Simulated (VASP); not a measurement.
Calculation: PBEsol GGA, VASP's PBE PAW potentials (set 64) (plane waves; VASP 6.6.1).

Input for VASP

KPOINTS:
```
K-points
0
Gamma
 2 2 2
0.5 0.5 0.5
```

### INCAR
```
LREAL = .FALSE.
LCHARG = .FALSE.
GGA = PS   ! PBEsol
PREC = Accurate
ISMEAR = 1   ! Methfessel-Paxton
NELM = 100   ! most electronic steps
ISIF = 3   ! ions, shape and volume
ENCUT = 240   ! plane-wave cut-off (eV)
ALGO = Normal
SIGMA = 0.136
LWAVE = .FALSE.
EDIFFG = -0.01   ! ionic stop
SYSTEM = ZnAu
LMAXMIX = 6
EDIFF = 1E-6
IBRION = 2   ! conjugate gradients
LASPH = .TRUE.   ! aspherical one-centre terms
NSW = 50   ! most ionic steps
```

POSCAR:
```
ZnAu
1.0
  3.1500500000   0.0000000000   0.0000000000
  0.0000000000   3.1500500000   0.0000000000
  0.0000000000   0.0000000000   3.1500500000
Zn Au
1 1
Direct
  0.4996480000   0.4845980000   0.4809120000
  0.0003520000   0.0154020000   0.0190880000
```

POTCAR, in this order: Zn Au (PBE.64 set). Program: vasp_std.

The resulting files:

OSZICAR:
```
...
DAV:   2    -0.625459014889E+01    0.10235E-02   -0.81215E-04   134   0.460E-01    0.120E-01
DAV:   3    -0.625411948362E+01    0.47067E-03   -0.72065E-04   148   0.376E-01    0.227E-02
DAV:   4    -0.625412599248E+01   -0.65089E-05   -0.79189E-05   134   0.958E-02    0.139E-02
DAV:   5    -0.625412591695E+01    0.75525E-07   -0.80790E-07    74   0.228E-02
  39 F= -.62541259E+01 E0= -.62547848E+01  d E =-.133531E-01
       N       E                     dE             d eps       ncg     rms          rms(c)
DAV:   1    -0.630371645722E+01   -0.49590E-01   -0.43340E-01   127   0.580E+00    0.632E-01
DAV:   2    -0.629452762846E+01    0.91888E-02   -0.72012E-03   134   0.139E+00    0.360E-01
DAV:   3    -0.629030141087E+01    0.42262E-02   -0.64143E-03   148   0.116E+00    0.675E-02
DAV:   4    -0.629036625661E+01   -0.64846E-04   -0.77771E-04   134   0.292E-01    0.412E-02
DAV:   5    -0.629036559457E+01    0.66204E-06   -0.72604E-06   127   0.659E-02
  40 F= -.62903656E+01 E0= -.62910261E+01  d E =-.495928E-01
       N       E                     dE             d eps       ncg     rms          rms(c)
DAV:   1    -0.639911352206E+01   -0.10875E+00   -0.17357E+00   127   0.116E+01    0.127E+00
DAV:   2    -0.636264357733E+01    0.36470E-01   -0.28610E-02   134   0.281E+00    0.722E-01
DAV:   3    -0.634585416940E+01    0.16789E-01   -0.25014E-02   141   0.236E+00    0.133E-01
DAV:   4    -0.634610286775E+01   -0.24870E-03   -0.30072E-03   134   0.574E-01    0.829E-02
DAV:   5    -0.634610052773E+01    0.23400E-05   -0.38690E-05   148   0.167E-01    0.264E-02
DAV:   6    -0.634609966627E+01    0.86147E-06   -0.52197E-06   148   0.847E-02
  41 F= -.63460997E+01 E0= -.63467694E+01  d E =-.105327E+00
       N       E                     dE             d eps       ncg     rms          rms(c)
DAV:   1    -0.660246823074E+01   -0.25637E+00   -0.69625E+00   120   0.232E+01    0.255E+00
DAV:   2    -0.645936891229E+01    0.14310E+00   -0.11676E-01   134   0.534E+00    0.145E+00
DAV:   3    -0.639303064597E+01    0.66338E-01   -0.93397E-02   141   0.465E+00    0.259E-01
DAV:   4    -0.639400451538E+01   -0.97387E-03   -0.11849E-02   134   0.113E+00    0.165E-01
DAV:   5    -0.639399483850E+01    0.96769E-05   -0.16570E-04   134   0.307E-01    0.558E-02
DAV:   6    -0.639399150312E+01    0.33354E-05   -0.20379E-05   162   0.175E-01    0.467E-03
DAV:   7    -0.639399151452E+01   -0.11395E-07   -0.26989E-06    99   0.174E-02
  42 F= -.63939915E+01 E0= -.63947920E+01  d E =-.153219E+00
       N       E                     dE             d eps       ncg     rms          rms(c)
DAV:   1    -0.639677916088E+01   -0.27877E-02   -0.83980E-02   127   0.256E+00    0.281E-01
DAV:   2    -0.639505154920E+01    0.17276E-02   -0.16392E-03   127   0.740E-01    0.160E-01
DAV:   3    -0.639425135769E+01    0.80019E-03   -0.10988E-03   141   0.525E-01    0.317E-02
DAV:   4    -0.639426029691E+01   -0.89392E-05   -0.14977E-04   134   0.165E-01    0.196E-02
DAV:   5    -0.639426033056E+01   -0.33654E-07   -0.33547E-06   134   0.292E-02
  43 F= -.63942603E+01 E0= -.63950996E+01  d E =-.153488E+00
       N       E                     dE             d eps       ncg     rms          rms(c)
DAV:   1    -0.641140038134E+01   -0.17140E-01   -0.19200E-01   127   0.741E+00    0.672E-01
DAV:   2    -0.640219580435E+01    0.92046E-02   -0.25854E-02   141   0.407E+00    0.268E-01
DAV:   3    -0.640116538244E+01    0.10304E-02   -0.21907E-03   127   0.569E-01    0.154E-01
DAV:   4    -0.640096149391E+01    0.20389E-03   -0.16267E-04   180   0.387E-01    0.701E-02
DAV:   5    -0.640090530378E+01    0.56190E-04   -0.75033E-05   143   0.140E-01    0.837E-03
DAV:   6    -0.640090610186E+01   -0.79808E-06   -0.12432E-05   120   0.586E-02    0.587E-03
DAV:   7    -0.640090595358E+01    0.14829E-06   -0.55208E-07    60   0.303E-02
  44 F= -.64009060E+01 E0= -.64018809E+01  d E =-.664562E-02
       N       E                     dE             d eps       ncg     rms          rms(c)
DAV:   1    -0.644638795588E+01   -0.45482E-01   -0.72457E-01   127   0.144E+01    0.130E+00
DAV:   2    -0.641171272602E+01    0.34675E-01   -0.97293E-02   141   0.771E+00    0.522E-01
DAV:   3    -0.640784258803E+01    0.38701E-02   -0.78609E-03   127   0.105E+00    0.300E-01
DAV:   4    -0.640705817457E+01    0.78441E-03   -0.63616E-04   180   0.742E-01    0.130E-01
DAV:   5    -0.640687025540E+01    0.18792E-03   -0.26829E-04   135   0.247E-01    0.169E-02
DAV:   6    -0.640687278523E+01   -0.25298E-05   -0.42741E-05   120   0.109E-01    0.115E-02
DAV:   7    -0.640687216453E+01    0.62070E-06   -0.23825E-06    88   0.625E-02
  45 F= -.64068722E+01 E0= -.64082093E+01  d E =-.126118E-01
       N       E                     dE             d eps       ncg     rms          rms(c)
DAV:   1    -0.640775402643E+01   -0.88124E-03   -0.14198E-02   127   0.198E+00    0.183E-01
DAV:   2    -0.640707102025E+01    0.68301E-03   -0.19327E-03   141   0.110E+00    0.716E-02
DAV:   3    -0.640699604394E+01    0.74976E-04   -0.15848E-04   127   0.153E-01    0.413E-02
DAV:   4    -0.640698048043E+01    0.15564E-04   -0.11929E-05   172   0.104E-01    0.187E-02
DAV:   5    -0.640697597281E+01    0.45076E-05   -0.55457E-06   127   0.379E-02    0.234E-03
DAV:   6    -0.640697607993E+01   -0.10712E-06   -0.96841E-07    60   0.183E-02
  46 F= -.64069761E+01 E0= -.64083547E+01  d E =-.127157E-01
       N       E                     dE             d eps       ncg     rms          rms(c)
DAV:   1    -0.641280244090E+01   -0.58265E-02   -0.10514E-01   134   0.289E+00    0.320E-01
DAV:   2    -0.641095043861E+01    0.18520E-02   -0.13232E-03   141   0.718E-01    0.178E-01
DAV:   3    -0.641016783629E+01    0.78260E-03   -0.94111E-04   141   0.519E-01    0.249E-02
DAV:   4    -0.641017471048E+01   -0.68742E-05   -0.95665E-05   127   0.116E-01    0.174E-02
DAV:   5    -0.641017431936E+01    0.39112E-06   -0.24258E-06    95   0.398E-02
  47 F= -.64101743E+01 E0= -.64116113E+01  d E =-.319824E-02
       N       E                     dE             d eps       ncg     rms          rms(c)
DAV:   1    -0.642283534573E+01   -0.12661E-01   -0.40632E-01   134   0.568E+00    0.628E-01
DAV:   2    -0.641571011146E+01    0.71252E-02   -0.50665E-03   148   0.139E+00    0.349E-01
DAV:   3    -0.641270041352E+01    0.30097E-02   -0.35817E-03   141   0.100E+00    0.490E-02
DAV:   4    -0.641272597102E+01   -0.25558E-04   -0.35856E-04   127   0.218E-01    0.342E-02
DAV:   5    -0.641272464295E+01    0.13281E-05   -0.96869E-06   134   0.759E-02    0.114E-02
DAV:   6    -0.641272437240E+01    0.27055E-06   -0.15390E-06    67   0.468E-02
  48 F= -.64127244E+01 E0= -.64141805E+01  d E =-.574829E-02
       N       E                     dE             d eps       ncg     rms          rms(c)
DAV:   1    -0.641273478012E+01   -0.10137E-04   -0.37073E-04   134   0.171E-01    0.188E-02
DAV:   2    -0.641272833532E+01    0.64448E-05   -0.47445E-06   148   0.429E-02    0.105E-02
DAV:   3    -0.641272569520E+01    0.26401E-05   -0.31989E-06   133   0.310E-02    0.159E-03
DAV:   4    -0.641272571883E+01   -0.23630E-07   -0.35901E-07    60   0.829E-03
  49 F= -.64127257E+01 E0= -.64141808E+01  d E =-.574964E-02
       N       E                     dE             d eps       ncg     rms          rms(c)
DAV:   1    -0.641320410568E+01   -0.47841E-03   -0.89233E-03   127   0.125E+00    0.120E-01
DAV:   2    -0.641291574094E+01    0.28836E-03   -0.68627E-04   148   0.620E-01    0.551E-02
DAV:   3    -0.641286412886E+01    0.51612E-04   -0.62124E-05   127   0.114E-01    0.278E-02
DAV:   4    -0.641285425862E+01    0.98702E-05   -0.11556E-05   166   0.889E-02    0.744E-03
DAV:   5    -0.641285366040E+01    0.59821E-06   -0.25296E-06    91   0.240E-02
  50 F= -.64128537E+01 E0= -.64143147E+01  d E =-.127942E-03
```

OUTCAR:
```
------------------------ aborting loop because EDIFF is reached ----------------------------------------
  FORCE on cell =-STRESS in cart. coord.  units (eV):
  Direction    XX          YY          ZZ          XY          YZ          ZX
  --------------------------------------------------------------------------------------
  Total        0.0069194      0.0306412     -0.0433212      0.0433997      0.0119048      0.0037056
  in kB        0.4131952      1.8297519     -2.5869450      2.5916309      0.7108972      0.2212792
  external PRESSURE =      -0.1146660 kB  Pullay stress =       0.0000000 kB
  volume of cell :       26.83
      direct lattice vectors                 reciprocal lattice vectors
     2.694165100  0.008231915  0.002879353     0.371175263 -0.000375784 -0.001508988
     0.004641050  3.758768183  0.205540413    -0.000783017  0.267857411 -0.033133530
     0.011178668  0.329999118  2.667508004    -0.000340319 -0.020638904  0.377436402
 POSITION                                       TOTAL-FORCE (eV/Angst)
 -----------------------------------------------------------------------------------
      1.35485      2.04572      1.43237         0.001498      0.000410      0.021507
      0.00014      0.00278      0.00559        -0.001498     -0.000410     -0.021507
 -----------------------------------------------------------------------------------
    total drift:                               -0.000176      0.000397      0.000421
  FREE ENERGIE OF THE ION-ELECTRON SYSTEM (eV)
  ---------------------------------------------------
  free  energy   TOTEN  =        -6.4128536604 eV

  energy  without entropy=       -6.4172367509  energy(sigma->0) =       -6.41431469
```
(Selected blocks of OUTCAR.)

CONTCAR:
```
ZnAu
   1.00000000000000
     2.6941650996088438    0.0082319154781941    0.0028793525154327
     0.0046410495550137    3.7587681832546438    0.2055404132320391
     0.0111786675854917    0.3299991183535557    2.6675080040234525
  Zn              Au
     1     1
Direct
     0.4999561406985818    0.4994406753245944    0.4979469626864739
     0.0000438593014182    0.0005593246754055    0.0020530373135332
```

File stdout:
```
...
DAV:   1    -0.641280244090E+01   -0.58265E-02   -0.10514E-01   134   0.289E+00    0.320E-01
DAV:   2    -0.641095043861E+01    0.18520E-02   -0.13232E-03   141   0.718E-01    0.178E-01
DAV:   3    -0.641016783629E+01    0.78260E-03   -0.94111E-04   141   0.519E-01    0.249E-02
DAV:   4    -0.641017471048E+01   -0.68742E-05   -0.95665E-05   127   0.116E-01    0.174E-02
DAV:   5    -0.641017431936E+01    0.39112E-06   -0.24258E-06    95   0.398E-02
  47 F= -.64101743E+01 E0= -.64116113E+01  d E =-.319824E-02
 trial-energy change:   -0.003198  1 .order   -0.003195   -0.003843   -0.002547
 step:   0.4308(harm=  0.4308)  dis= 0.00197  next Energy=    -6.412675 (dE=-0.570E-02)
 bond charge predicted
       N       E                     dE             d eps       ncg     rms          rms(c)
DAV:   1    -0.642283534573E+01   -0.12661E-01   -0.40632E-01   134   0.568E+00    0.628E-01
DAV:   2    -0.641571011146E+01    0.71252E-02   -0.50665E-03   148   0.139E+00    0.349E-01
DAV:   3    -0.641270041352E+01    0.30097E-02   -0.35817E-03   141   0.100E+00    0.490E-02
DAV:   4    -0.641272597102E+01   -0.25558E-04   -0.35856E-04   127   0.218E-01    0.342E-02
DAV:   5    -0.641272464295E+01    0.13281E-05   -0.96869E-06   134   0.759E-02    0.114E-02
DAV:   6    -0.641272437240E+01    0.27055E-06   -0.15390E-06    67   0.468E-02
  48 F= -.64127244E+01 E0= -.64141805E+01  d E =-.574829E-02
 curvature:  -0.29 expect dE=-0.251E-03 dE for cont linesearch -0.150E-05
 ZBRENT: extrapolating
 opt :   0.4395  next Energy=    -6.412726 (dE=-0.575E-02)
 bond charge predicted
       N       E                     dE             d eps       ncg     rms          rms(c)
DAV:   1    -0.641273478012E+01   -0.10137E-04   -0.37073E-04   134   0.171E-01    0.188E-02
DAV:   2    -0.641272833532E+01    0.64448E-05   -0.47445E-06   148   0.429E-02    0.105E-02
DAV:   3    -0.641272569520E+01    0.26401E-05   -0.31989E-06   133   0.310E-02    0.159E-03
DAV:   4    -0.641272571883E+01   -0.23630E-07   -0.35901E-07    60   0.829E-03
  49 F= -.64127257E+01 E0= -.64141808E+01  d E =-.574964E-02
 curvature:  -0.30 expect dE=-0.287E-03 dE for cont linesearch -0.859E-07
 trial: gam= 0.08894 g(F)=  0.501E-04 g(S)=  0.907E-03 ort =-0.101E-03 (trialstep = 0.204E+00)
 search vector abs. value=  0.122E-02
 bond charge predicted
       N       E                     dE             d eps       ncg     rms          rms(c)
DAV:   1    -0.641320410568E+01   -0.47841E-03   -0.89233E-03   127   0.125E+00    0.120E-01
DAV:   2    -0.641291574094E+01    0.28836E-03   -0.68627E-04   148   0.620E-01    0.551E-02
DAV:   3    -0.641286412886E+01    0.51612E-04   -0.62124E-05   127   0.114E-01    0.278E-02
DAV:   4    -0.641285425862E+01    0.98702E-05   -0.11556E-05   166   0.889E-02    0.744E-03
DAV:   5    -0.641285366040E+01    0.59821E-06   -0.25296E-06    91   0.240E-02
  50 F= -.64128537E+01 E0= -.64143147E+01  d E =-.127942E-03
 trial-energy change:   -0.000128  1 .order   -0.000130   -0.000194   -0.000067
 step:   0.3120(harm=  0.3120)  dis= 0.00032  next Energy=    -6.412874 (dE=-0.148E-03)
```

Convergence was not reached.

The run did not end as a converged relaxation. At this cut-off the stress carries a Pulay error, which pulls relaxed volumes low.  Energy and stress use the plane-wave basis of the starting cell.

The structure comes from a computed database's ZnAu entry; how it stands against other phases isn't given here. In the starting cell atoms are displaced from their ideal sites. This run relaxes it. The k-mesh is coarse (spacing up to 1.19 per Å, 2π included), so the numbers may not be converged in it. The run is one of a series of settings (EDIFFG = -0.01, ENCUT = 240, IBRION = 2, ISIF = 3, NSW = 50, KPOINTS 2×2×2 Γ-centred mesh shifted by (0.5, 0.5, 0.5) against the base run), some of them coarse on purpose. The electron count is odd and the run is not spin-polarised, which forces a metal.
